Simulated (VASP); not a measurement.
The input files of a VASP run:

**INCAR**
```
SYSTEM = MnAs
PREC = Accurate
ENCUT = 400
EDIFF = 1E-6
NELM = 100
ALGO = Normal
LREAL = .FALSE.
LASPH = .TRUE.
ISMEAR = 1
SIGMA = 0.1
GGA = PE
LMAXMIX = 4
ISPIN = 2
MAGMOM = 3.6 3.6 0.0 0.0
LORBIT = 10
LWAVE = .FALSE.
LCHARG = .FALSE.
ISIF = 2
```

KPOINTS:
```
Automatic mesh
0
Gamma
7 7 4
0 0 0
```

POSCAR:
```
MnAs
1
    1.8599934235    -3.2215749650     0.0000000000
    1.8600331059     3.2216538097     0.0000000000
    0.0000000000     0.0000000000     5.7000716776
Mn As
2 2
Direct
  0.0000000000   0.0000000000   0.5000000000
  0.0000000000   0.0000000000   0.0000000000
  0.3333330000   0.6666670000   0.2500000000
  0.6666670000   0.3333330000   0.7500000000
```

POTCAR, in this order: Mn_pv As (PBE.64 set). Program: vasp_std.

Question: One choice in this input is risky. Which, and does it do harm here?

Answer: The risk: the lattice vectors carry noise near SYMPREC. Here it harms the cost, not the result: VASP finds only 8 of the 24 symmetry operations, so it computes 48 k-points instead of 24. The run (PBE GGA, plane waves, VASP's PBE PAW potentials (set 64)) still converges to nearly the same energy and pressure as with the clean lattice vectors.
### OSZICAR
```
       N       E                     dE             d eps       ncg     rms          rms(c)
DAV:   1     0.291348642387E+03    0.29135E+03   -0.17449E+04  5592   0.122E+03
DAV:   2    -0.127440134698E+02   -0.30409E+03   -0.29210E+03  5078   0.365E+02
DAV:   3    -0.305241773377E+02   -0.17780E+02   -0.17289E+02  5830   0.941E+01
DAV:   4    -0.309157895733E+02   -0.39161E+00   -0.38911E+00  5462   0.132E+01
DAV:   5    -0.309208641562E+02   -0.50746E-02   -0.50717E-02  5652   0.177E+00    0.171E+01
DAV:   6    -0.318868126415E+02   -0.96595E+00   -0.36503E+01  5264   0.615E+01    0.221E+01
DAV:   7    -0.280836419767E+02    0.38032E+01   -0.15389E+01  5182   0.436E+01    0.574E+00
DAV:   8    -0.282154599958E+02   -0.13182E+00   -0.10399E+00  5296   0.575E+00    0.330E+00
DAV:   9    -0.282114352618E+02    0.40247E-02   -0.19749E-01  5452   0.371E+00    0.162E+00
DAV:  10    -0.282151269716E+02   -0.36917E-02   -0.27849E-02  5260   0.105E+00    0.978E-01
DAV:  11    -0.282196412391E+02   -0.45143E-02   -0.10943E-02  5586   0.912E-01    0.236E-01
DAV:  12    -0.282198160357E+02   -0.17480E-03   -0.16984E-03  5484   0.295E-01    0.715E-02
DAV:  13    -0.282198025372E+02    0.13499E-04   -0.10426E-04  5210   0.665E-02    0.551E-02
DAV:  14    -0.282198158190E+02   -0.13282E-04   -0.71952E-05  5542   0.699E-02    0.171E-02
DAV:  15    -0.282198156414E+02    0.17757E-06   -0.60859E-06  4844   0.165E-02
   1 F= -.28219816E+02 E0= -.28220765E+02  d E =0.284943E-02  mag=     6.3512
```

The compound is MnAs in the NiAs type structure. The cell was not relaxed at this level.
